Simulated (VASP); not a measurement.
OSZICAR of a VASP run on Al:

File OSZICAR:
```
       N       E                     dE             d eps       ncg     rms          rms(c)
DAV:   1    -0.290178743405E+02   -0.29018E+02   -0.21815E-03   895   0.182E-01    0.380E-02
DAV:   2    -0.290190914816E+02   -0.12171E-02   -0.21624E-02  1043   0.566E-01    0.849E-02
DAV:   3    -0.290175681318E+02    0.15233E-02   -0.10340E-02  1101   0.396E-01    0.282E-03
DAV:   4    -0.290175738742E+02   -0.57424E-05   -0.59726E-05   850   0.330E-02    0.249E-03
DAV:   5    -0.290175740235E+02   -0.14932E-06   -0.16754E-06   802   0.687E-03
   1 F= -.29017574E+02 E0= -.29018027E+02  d E =0.135963E-02
```

Which electronic solver shows in the log?

It is blocked Davidson (ALGO = Normal, or the opening steps of other solvers). The INCAR had ALGO = Normal.

Can the final energy be trusted as converged?

Self-consistency was reached. It stopped with EDIFF = 1E-6, NELM = 100 (PBE GGA, plane waves, VASP's PBE PAW potentials (set 64)).

The cell is a thin slab with vacuum, built from Al (fcc): (100) face.
